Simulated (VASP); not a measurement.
All values below come from LDA (Ceperley-Alder, Perdew-Zunger), VASP's LDA PAW potentials (set 64) (plane waves; VASP).

Input for VASP

File POSCAR:
```
PtSe2
1
    1.8773090000    -3.2515950000     0.0000000000
    1.8773090000     3.2515950000     0.0000000000
    0.0000000000     0.0000000000     5.1135280000
Pt Se
1 2
Direct
  0.0000000000   0.0000000000   0.0000000000
  0.3333330000   0.6666670000   0.2550000000
  0.6666670000   0.3333330000   0.7450000000
```

**KPOINTS**
```
kpoints
0
G
  8 8 5
0 0 0
```

INCAR:
```
NSW = 1   # most ionic steps
LEPSILON = .TRUE.
LMAXMIX = 6   # l cut-off of mixed one-centre charges
SIGMA = 0.01
ALGO = Normal
ENCUT = 300
NELM = 100   # most electronic steps
LCHARG = .FALSE.
PREC = Accurate
LASPH = .TRUE.   # aspherical one-centre terms
ISIF = 2   # forces and stress, cell fixed
ISMEAR = -1
LWAVE = .FALSE.
IBRION = 8   # DFPT with symmetry
EDIFF = 1E-8
SYSTEM = PtSe2
LREAL = .FALSE.   # projection in real space or not
```

POTCAR, in this order: Pt Se (LDA.64 set). Program: vasp_std.

What VASP printed:

File OSZICAR:
```
...
RMM:   4    -0.823313470632E+01   -0.96490E-01   -0.13292E-01  4477   0.215E+00    0.202E-01
RMM:   5    -0.825011336764E+01   -0.16979E-01   -0.28641E-04  4661   0.362E-01    0.420E-02
RMM:   6    -0.825047300866E+01   -0.35964E-03    0.30279E-04  4763   0.443E-02    0.280E-02
RMM:   7    -0.825114773250E+01   -0.67472E-03    0.39787E-04  4705   0.189E-02    0.495E-03
RMM:   8    -0.825142825079E+01   -0.28052E-03    0.21983E-04  4743   0.691E-03    0.136E-03
RMM:   9    -0.825153241512E+01   -0.10416E-03    0.10449E-04  4833   0.228E-03    0.724E-04
RMM:  10    -0.825153355326E+01   -0.11381E-05    0.38093E-05  5161   0.847E-04    0.194E-04
RMM:  11    -0.825151645081E+01    0.17102E-04   -0.12412E-05  5536   0.319E-04    0.686E-05
RMM:  12    -0.825151975077E+01   -0.33000E-05    0.23132E-05  5310   0.169E-04    0.217E-05
RMM:  13    -0.825152017686E+01   -0.42609E-06   -0.66403E-06  3487   0.115E-04    0.908E-06
 Linear response to external field, progress :
  Direction:   3
       N       E                     dE             d eps       ncg     rms          rms(c)
RMM:   1    -0.410596145387E+01   -0.41060E+01   -0.28482E+01  2441   0.707E+00
RMM:   2    -0.113985153409E+02   -0.72926E+01   -0.17634E-01  1942   0.134E+00    0.424E+00
RMM:   3    -0.107894059378E+02    0.60911E+00   -0.17681E+00  1925   0.577E+00    0.141E+00
RMM:   4    -0.107741794864E+02    0.15226E-01   -0.57469E-02  1897   0.126E+00    0.835E-01
RMM:   5    -0.108319352321E+02   -0.57756E-01   -0.80942E-03  1921   0.594E-01    0.995E-02
RMM:   6    -0.108395902321E+02   -0.76550E-02   -0.37793E-04  1977   0.111E-01    0.464E-02
RMM:   7    -0.108425175661E+02   -0.29273E-02   -0.94663E-05  1964   0.482E-02    0.103E-02
RMM:   8    -0.108429923367E+02   -0.47477E-03    0.49509E-05  2006   0.104E-02    0.346E-03
RMM:   9    -0.108431440061E+02   -0.15167E-03    0.15828E-05  1999   0.491E-03    0.130E-03
RMM:  10    -0.108431415797E+02    0.24263E-05    0.13088E-05  2046   0.130E-03    0.638E-04
RMM:  11    -0.108431546963E+02   -0.13117E-04    0.63163E-06  2013   0.614E-04    0.125E-04
RMM:  12    -0.108431562830E+02   -0.15867E-05    0.69814E-06  1773   0.140E-04    0.371E-05
RMM:  13    -0.108431568772E+02   -0.59418E-06   -0.35392E-07   864   0.632E-05    0.799E-06
 Linear response DOF=           4
 Linear response progress:
  Degree of freedom:   1/  4
       N       E                     dE             d eps       ncg     rms          rms(c)
RMM:   1    -0.256110890488E+00   -0.25611E+00   -0.26324E-01  4675   0.374E+00
RMM:   2    -0.248816839930E+00    0.72941E-02   -0.75574E-03  4192   0.561E-01    0.199E-01
RMM:   3    -0.248631348052E+00    0.18549E-03   -0.39872E-04  4349   0.130E-01    0.118E-01
RMM:   4    -0.249054140925E+00   -0.42279E-03   -0.52932E-04  4517   0.133E-01    0.215E-02
RMM:   5    -0.249103479716E+00   -0.49339E-04   -0.77434E-05  4367   0.421E-02    0.928E-03
RMM:   6    -0.249143151325E+00   -0.39672E-04   -0.99293E-06  4620   0.785E-03    0.135E-03
RMM:   7    -0.249132392213E+00    0.10759E-04   -0.14346E-06  4581   0.246E-03    0.905E-04
RMM:   8    -0.249124459758E+00    0.79325E-05   -0.27012E-07  4680   0.699E-04    0.436E-04
RMM:   9    -0.249121090787E+00    0.33690E-05   -0.18198E-07  4494   0.934E-04    0.931E-05
RMM:  10    -0.249121140561E+00   -0.49775E-07   -0.47149E-07  4638   0.232E-04    0.320E-05
RMM:  11    -0.249121264016E+00   -0.12346E-06    0.26459E-08  5662   0.583E-05    0.146E-05
RMM:  12    -0.249121354113E+00   -0.90097E-07    0.14025E-07  5990   0.371E-05    0.125E-06
RMM:  13    -0.249121364022E+00   -0.99092E-08    0.15152E-07  6482   0.201E-05    0.119E-06
RMM:  14    -0.249121353378E+00    0.10644E-07    0.17045E-07  6056   0.163E-05    0.667E-07
RMM:  15    -0.249121353762E+00   -0.38432E-09    0.17658E-07  5586   0.159E-05    0.921E-08
 Linear response progress:
  Degree of freedom:   2/  4
       N       E                     dE             d eps       ncg     rms          rms(c)
RMM:   1    -0.271573923492E+00   -0.27157E+00   -0.26565E-01  2087   0.376E+00
RMM:   2    -0.263657604880E+00    0.79163E-02   -0.71608E-03  1810   0.587E-01    0.212E-01
RMM:   3    -0.263323537236E+00    0.33407E-03   -0.73704E-04  1904   0.162E-01    0.121E-01
RMM:   4    -0.263500921741E+00   -0.17738E-03   -0.33820E-04  1932   0.107E-01    0.439E-02
RMM:   5    -0.263672077550E+00   -0.17116E-03   -0.15785E-05  1961   0.263E-02    0.158E-02
RMM:   6    -0.263731340320E+00   -0.59263E-04   -0.77183E-06  1868   0.158E-02    0.203E-03
RMM:   7    -0.263717098488E+00    0.14242E-04   -0.19952E-07  1972   0.338E-03    0.101E-03
RMM:   8    -0.263706519235E+00    0.10579E-04   -0.71405E-08  1996   0.750E-04    0.158E-04
RMM:   9    -0.263705996262E+00    0.52297E-06    0.28151E-08  2001   0.258E-04    0.619E-05
RMM:  10    -0.263706599642E+00   -0.60338E-06   -0.38265E-09  2030   0.696E-05    0.283E-05
RMM:  11    -0.263706440916E+00    0.15873E-06    0.19986E-09  2008   0.317E-05    0.510E-06
RMM:  12    -0.263706472037E+00   -0.31121E-07   -0.10527E-08  1939   0.888E-06    0.186E-06
RMM:  13    -0.263706489144E+00   -0.17107E-07   -0.10373E-08  1573   0.237E-06    0.592E-07
RMM:  14    -0.263706489798E+00   -0.65345E-09    0.32015E-10   655   0.101E-06    0.261E-07
 Linear response progress:
  Degree of freedom:   3/  4
       N       E                     dE             d eps       ncg     rms          rms(c)
RMM:   1    -0.773603125483E-01   -0.77360E-01    0.60071E-02 11438   0.171E+00
RMM:   2    -0.765261946159E-01    0.83412E-03   -0.19863E-03  7470   0.262E-01    0.112E-01
RMM:   3    -0.764225092093E-01    0.10369E-03   -0.76390E-05  7966   0.489E-02    0.614E-02
RMM:   4    -0.763937458085E-01    0.28763E-04   -0.43382E-05  8129   0.352E-02    0.908E-03
RMM:   5    -0.763920837911E-01    0.16620E-05   -0.28918E-05  8325   0.711E-03    0.153E-03
RMM:   6    -0.763900649161E-01    0.20189E-05   -0.24075E-06  8357   0.170E-03    0.442E-04
RMM:   7    -0.763890810901E-01    0.98383E-06   -0.65410E-07  8295   0.573E-04    0.155E-04
RMM:   8    -0.763887887553E-01    0.29233E-06   -0.25382E-07  8407   0.218E-04    0.511E-05
RMM:   9    -0.763887517193E-01    0.37036E-07   -0.14630E-07  9787   0.621E-05    0.200E-05
RMM:  10    -0.763887309322E-01    0.20787E-07   -0.47524E-08 12013   0.287E-05    0.310E-06
RMM:  11    -0.763887315752E-01   -0.64298E-09   -0.13025E-08 12015   0.207E-05    0.964E-07
 Linear response progress:
  Degree of freedom:   4/  4
       N       E                     dE             d eps       ncg     rms          rms(c)
RMM:   1    -0.929426248001E-01   -0.92943E-01    0.55089E-02  2681   0.167E+00
RMM:   2    -0.913879335926E-01    0.15547E-02   -0.21759E-03  1862   0.278E-01    0.146E-01
RMM:   3    -0.911869997270E-01    0.20093E-03   -0.29305E-04  1951   0.870E-02    0.963E-02
RMM:   4    -0.910697414260E-01    0.11726E-03   -0.69930E-05  1943   0.543E-02    0.535E-02
RMM:   5    -0.910173153290E-01    0.52426E-04   -0.23040E-05  1958   0.287E-02    0.993E-03
RMM:   6    -0.910196576927E-01   -0.23424E-05   -0.43800E-07  2006   0.413E-03    0.375E-03
RMM:   7    -0.910254593118E-01   -0.58016E-05   -0.26870E-07  1960   0.345E-03    0.101E-03
RMM:   8    -0.910242703775E-01    0.11889E-05    0.89287E-09  2007   0.741E-04    0.173E-04
RMM:   9    -0.910239238568E-01    0.34652E-06   -0.92386E-10  2002   0.143E-04    0.543E-05
RMM:  10    -0.910239261168E-01   -0.22600E-08    0.58892E-09  2024   0.482E-05    0.973E-06
 Linear response finished
```

OUTCAR:
```
------------------------ aborting loop because EDIFF is reached ----------------------------------------

 HEAD OF MICROSCOPIC STATIC DIELECTRIC TENSOR (INDEPENDENT PARTICLE, excluding Hartree and local field effects)
 ------------------------------------------------------
          49.340718     0.000000     0.000000
          -0.000000    49.340731    -0.000000
           0.000000     0.000000    67.099468
 ------------------------------------------------------

 MACROSCOPIC STATIC DIELECTRIC TENSOR (including local field effects in DFT)
 ------------------------------------------------------
          47.356317     0.000000     0.000000
          -0.000000    47.356330     0.000000
           0.000000     0.000000    63.096237
 ------------------------------------------------------

 PIEZOELECTRIC TENSOR (including local field effects)  for field in x, y, z        (e  Angst)
          XX          YY          ZZ          XY          YZ          ZX
  --------------------------------------------------------------------------------
  x     0.00000     0.00000     0.00000     0.00000     0.00000     0.00000
  y     0.00000     0.00000     0.00000     0.00000     0.00000     0.00000
  z     0.00000     0.00000     0.00000     0.00000     0.00000     0.00000

 PIEZOELECTRIC TENSOR (including local field effects)  for field in x, y, z        (C/m^2)
          XX          YY          ZZ          XY          YZ          ZX
  --------------------------------------------------------------------------------
  x     0.00000     0.00000     0.00000     0.00000     0.00000     0.00000
  y     0.00000     0.00000     0.00000     0.00000     0.00000     0.00000
  z     0.00000     0.00000     0.00000     0.00000     0.00000     0.00000

 BORN EFFECTIVE CHARGES (including local field effects) (in |e|, cummulative output)
 ---------------------------------------------------------------------------------
 ion    1
    1     2.28640     0.00000     0.00000
    2     0.00000     2.28640    -0.00000
    3     0.00000     0.00000    -2.82972
 ion    2
    1    -1.14320     0.00000     0.00000
    2     0.00000    -1.14320     0.00000
    3    -0.00000     0.00000     1.41486
 ion    3
    1    -1.14320     0.00000     0.00000
    2     0.00000    -1.14320     0.00000
    3    -0.00000     0.00000     1.41486

   1 f  =    6.308199 THz    39.635584 2PiTHz  210.418874 cm-1    26.088604 meV
             X         Y         Z           dx          dy          dz
      0.000000  0.000000  0.000000    -0.000000    0.000000    0.668932
      1.877309  1.083867  1.303950     0.000000   -0.000000   -0.525609
      1.877309 -1.083867  3.809578     0.000000   -0.000000   -0.525609

   2 f  =    6.082863 THz    38.219753 2PiTHz  202.902454 cm-1    25.156687 meV
             X         Y         Z           dx          dy          dz
      0.000000  0.000000  0.000000    -0.000000   -0.668443    0.000000
      1.877309  1.083867  1.303950     0.000000    0.525920   -0.000000
      1.877309 -1.083867  3.809578     0.000000    0.525920   -0.000000

   3 f  =    6.082862 THz    38.219748 2PiTHz  202.902427 cm-1    25.156683 meV
             X         Y         Z           dx          dy          dz
      0.000000  0.000000  0.000000     0.668443   -0.000000    0.000000
      1.877309  1.083867  1.303950    -0.525920    0.000000   -0.000000
      1.877309 -1.083867  3.809578    -0.525920    0.000000   -0.000000

   4 f  =    5.622962 THz    35.330114 2PiTHz  187.561834 cm-1    23.254693 meV
             X         Y         Z           dx          dy          dz
      0.000000  0.000000  0.000000     0.000000    0.000000    0.000000
      1.877309  1.083867  1.303950    -0.000000   -0.000000   -0.707107
      1.877309 -1.083867  3.809578    -0.000000   -0.000000    0.707107

   5 f  =    4.319496 THz    27.140194 2PiTHz  144.082880 cm-1    17.863992 meV
             X         Y         Z           dx          dy          dz
      0.000000  0.000000  0.000000    -0.000000    0.000000    0.000000
      1.877309  1.083867  1.303950    -0.000000   -0.707107   -0.000000
      1.877309 -1.083867  3.809578     0.000000    0.707107   -0.000000

   6 f  =    4.319495 THz    27.140191 2PiTHz  144.082861 cm-1    17.863990 meV
             X         Y         Z           dx          dy          dz
      0.000000  0.000000  0.000000    -0.000000   -0.000000   -0.000000
      1.877309  1.083867  1.303950    -0.707107    0.000000    0.000000
      1.877309 -1.083867  3.809578     0.707107   -0.000000   -0.000000

   7 f/i=    0.000666 THz     0.004184 2PiTHz    0.022215 cm-1     0.002754 meV
             X         Y         Z           dx          dy          dz
      0.000000  0.000000  0.000000    -0.000000   -0.000000    0.743323
      1.877309  1.083867  1.303950    -0.000000   -0.000000    0.473007
      1.877309 -1.083867  3.809578    -0.000000   -0.000000    0.473007

   8 f/i=    0.003359 THz     0.021108 2PiTHz    0.112058 cm-1     0.013893 meV
             X         Y         Z           dx          dy          dz
      0.000000  0.000000  0.000000     0.743763    0.000610    0.000000
      1.877309  1.083867  1.303950     0.472661    0.000388    0.000000
      1.877309 -1.083867  3.809578     0.472661    0.000388    0.000000

   9 f/i=    0.003359 THz     0.021108 2PiTHz    0.112058 cm-1     0.013893 meV
             X         Y         Z           dx          dy          dz
      0.000000  0.000000  0.000000    -0.000610    0.743763    0.000000
      1.877309  1.083867  1.303950    -0.000388    0.472661    0.000000
      1.877309 -1.083867  3.809578    -0.000388    0.472661    0.000000

 MACROSCOPIC STATIC DIELECTRIC TENSOR IONIC CONTRIBUTION
 ------------------------------------------------------
           1.147387    -0.000000    -0.000000
          -0.000000     1.147387    -0.000000
          -0.000000    -0.000000     1.633218
 ------------------------------------------------------

 ELASTIC MODULI CONTR FROM IONIC RELAXATION (kBar)
 Direction    XX          YY          ZZ          XY          YZ          ZX
 --------------------------------------------------------------------------------
 XX        -489.9814   -367.2297   -658.8938     -0.0000   -153.3232     -0.0000
...
```
(Selected blocks of OUTCAR.)

OUTCAR:
```
 val. band max:        6.1361089095   @ k =   0.3750   0.2500   0.0000

 cond. band min:       6.1525633648   @ k =  -0.1250   0.3750   0.2000


 Fermi energy:         6.1417873748

 k-point     1 :       0.0000    0.0000    0.0000
  band No.  band energies     occupation
      1      -9.2931      2.00000
      2      -6.6766      2.00000
      3      -0.8479      2.00000
      4      -0.0119      2.00000
      5      -0.0118      2.00000
      6       2.3358      2.00000
      7       2.3358      2.00000
      8       3.6046      2.00000
      9       5.1427      2.00000
     10       5.1427      2.00000
     11       6.5650      0.00000
     12       7.4350      0.00000
     13       7.4350      0.00000
     14       9.6910      0.00000
     15       9.9343      0.00000

 k-point     2 :       0.1250    0.0000    0.0000
  band No.  band energies     occupation
      1      -9.1284      2.00000
      2      -6.7403      2.00000
      3      -0.6430      2.00000
      4       0.0903      2.00000
      5       0.1007      2.00000
      6       2.0802      2.00000
      7       2.2262      2.00000
      8       3.2794      2.00000
      9       4.6022      2.00000
     10       4.9694      2.00000
     11       5.9442      2.00000
     12       7.4176      0.00000
     13       7.5083      0.00000
     14      10.6623      0.00000
     15      10.8902      0.00000

 k-point     3 :       0.2500    0.0000    0.0000
  band No.  band energies     occupation
      1      -8.6745      2.00000
      2      -6.9080      2.00000
      3      -0.1297      2.00000
      4       0.3336      2.00000
      5       0.4419      2.00000
      6       1.0937      2.00000
      7       2.0780      2.00000
      8       2.7868      2.00000
      9       4.0781      2.00000
     10       4.4002      2.00000
     11       4.7865      2.00000
     12       7.4170      0.00000
     13       7.8167      0.00000
     14      10.9210      0.00000
     15      12.2150      0.00000
...
```

At this cut-off the stress carries a Pulay error, which pulls relaxed volumes low. Bulk PtSe2 is a semimetal, and here the valence and conduction bands overlap: with 22 electrons, band 11 is empty at Γ, where it lies above the Fermi level. The printed band maximum and minimum are only the levels on either side of the Fermi energy, not the edges of a gap. The static dielectric tensors and Born charges are therefore artefacts of the mesh and smearing, not properties of the crystal. Tensors are in the Cartesian frame of the cell as typed. Unless said otherwise, spin-orbit coupling is left out, though it shifts the bands of the heavy elements here.

The structure is a typed PtSe2 crystal (P-3m1). Neither the cell nor the atoms were relaxed at this level: forces of 0.33 eV/Å remain on the Se atoms along z, so the frequencies are not those of the equilibrium crystal. The run is one of a series of settings (EDIFF = 1E-8, IBRION = 8, LEPSILON = .TRUE., NSW = 1 against the base run), some of them coarse on purpose.
